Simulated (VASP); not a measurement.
Output of a VASP run:

**OSZICAR**
```
       N       E                     dE             d eps       ncg     rms          rms(c)
DAV:   1     0.145926571550E+03    0.14593E+03   -0.10490E+04  1600   0.113E+03
DAV:   2    -0.154978562516E+02   -0.16142E+03   -0.15943E+03  2216   0.284E+02
DAV:   3    -0.229566012374E+02   -0.74587E+01   -0.74489E+01  2680   0.570E+01
DAV:   4    -0.231184535982E+02   -0.16185E+00   -0.16183E+00  2176   0.702E+00
DAV:   5    -0.231212108063E+02   -0.27572E-02   -0.27571E-02  2448   0.727E-01    0.150E+01
DAV:   6    -0.217568718724E+02    0.13643E+01   -0.68658E+00  1896   0.138E+01    0.630E+00
DAV:   7    -0.216663036390E+02    0.90568E-01   -0.54801E-01  1856   0.428E+00    0.290E+00
DAV:   8    -0.216550732990E+02    0.11230E-01   -0.11092E-01  2256   0.191E+00    0.531E-01
DAV:   9    -0.216540122127E+02    0.10611E-02   -0.14232E-02  1912   0.916E-01    0.215E-01
DAV:  10    -0.216540054725E+02    0.67402E-05   -0.19781E-03  2480   0.268E-01    0.901E-02
DAV:  11    -0.216539596018E+02    0.45871E-04   -0.40136E-04  2088   0.107E-01    0.258E-02
DAV:  12    -0.216539577666E+02    0.18352E-05   -0.42581E-05  2048   0.424E-02    0.424E-03
DAV:  13    -0.216539569773E+02    0.78926E-06   -0.50011E-06  2152   0.109E-02    0.227E-03
DAV:  14    -0.216539570064E+02   -0.29066E-07   -0.45914E-07  2288   0.369E-03    0.849E-04
DAV:  15    -0.216539570151E+02   -0.86811E-08   -0.94187E-08  1912   0.159E-03
   1 F= -.21653957E+02 E0= -.21653847E+02  d E =-.216540E+02
       N       E                     dE             d eps       ncg     rms          rms(c)
DAV:   1    -0.216539642937E+02   -0.72873E-05   -0.55362E-04  1616   0.114E-01    0.139E-02
DAV:   2    -0.216539661233E+02   -0.18297E-05   -0.22357E-05  2064   0.239E-02    0.567E-03
DAV:   3    -0.216539660722E+02    0.51184E-07   -0.26547E-07  2080   0.314E-03    0.349E-03
DAV:   4    -0.216539660648E+02    0.73801E-08   -0.12957E-07  2032   0.190E-03    0.347E-04
DAV:   5    -0.216539660616E+02    0.31362E-08   -0.17623E-08  1136   0.783E-04
   2 F= -.21653966E+02 E0= -.21653855E+02  d E =-.904658E-05
       N       E                     dE             d eps       ncg     rms          rms(c)
DAV:   1    -0.216539672279E+02   -0.11631E-05   -0.41161E-04  1608   0.980E-02    0.120E-02
DAV:   2    -0.216539685852E+02   -0.13573E-05   -0.16623E-05  2048   0.206E-02    0.491E-03
DAV:   3    -0.216539685482E+02    0.36943E-07   -0.20761E-07  2096   0.274E-03    0.301E-03
DAV:   4    -0.216539685424E+02    0.57860E-08   -0.96058E-08  2000   0.165E-03
   3 F= -.21653969E+02 E0= -.21653857E+02  d E =-.248080E-05
```

File OUTCAR:
```
------------------------ aborting loop because EDIFF is reached ----------------------------------------
  FORCE on cell =-STRESS in cart. coord.  units (eV):
  Direction    XX          YY          ZZ          XY          YZ          ZX
  --------------------------------------------------------------------------------------
  Total        0.0181471      0.0181471      0.0408978     -0.0000000      0.0000000     -0.0000000
  in kB        0.4150543      0.4150544      0.9353984     -0.0000000      0.0000000     -0.0000000
  external PRESSURE =       0.5885023 kB  Pullay stress =       0.0000000 kB
  volume of cell :       70.05
      direct lattice vectors                 reciprocal lattice vectors
     3.693961892  0.000000000  0.000000000     0.270712051  0.156295663  0.000000000
    -1.846980946  3.199065095  0.000000000     0.000000000  0.312591326  0.000000000
     0.000000000  0.000000000  5.927865737     0.000000000  0.000000000  0.168694779
  FREE ENERGIE OF THE ION-ELECTRON SYSTEM (eV)
  ---------------------------------------------------
  free  energy   TOTEN  =       -21.6539685424 eV

  energy  without entropy=      -21.6536325695  energy(sigma->0) =      -21.65385655

 reached required accuracy - stopping structural energy minimisation
```
(Selected blocks of OUTCAR.)

File POSCAR:
```
ZrSe2
1
    3.6939618917     0.0000000000     0.0000000000
   -1.8469809459     3.1990650950    -0.0000000000
    0.0000000000     0.0000000000     5.9278657373
Zr Se
1 2
Direct
  0.0000000000   0.0000000000   0.0000000000
  0.6666670000   0.3333330000   0.7321962861
  0.3333330000   0.6666670000   0.2678037139
```

Write an INCAR and KPOINTS that could have produced this output.

Several could match; the one computed here: the input of the run itself, LDA (Ceperley-Alder, Perdew-Zunger), plane waves, VASP's LDA PAW potentials (set 64).

KPOINTS:
```
Automatic
0
G
  9 9 5
0 0 0
```

### INCAR
```
! general
SYSTEM  = ZrSe2
PREC    = Accurate
ENCUT   = 400
LREAL   = .FALSE.
LASPH   = .TRUE.

! electronic loop
EDIFF   = 1E-8
NELM    = 100
ALGO    = Normal
LMAXMIX = 4

! smearing
ISMEAR  = 1
SIGMA   = 0.1

! ions
IBRION  = 1
NSW     = 30
ISIF    = 2
EDIFFG  = -0.001

! output
LWAVE   = .FALSE.
LCHARG  = .FALSE.
```

POTCAR, in this order: Zr_sv Se (LDA.64 set). Program: vasp_std.

The structure comes from a computed database's ZrSe2 entry (P-3m1); how it stands against other phases isn't given here. This run relaxes the ions in a fixed cell. Symmetry was kept, so distortions that lower it aren't found. The start is the result of an earlier pass.
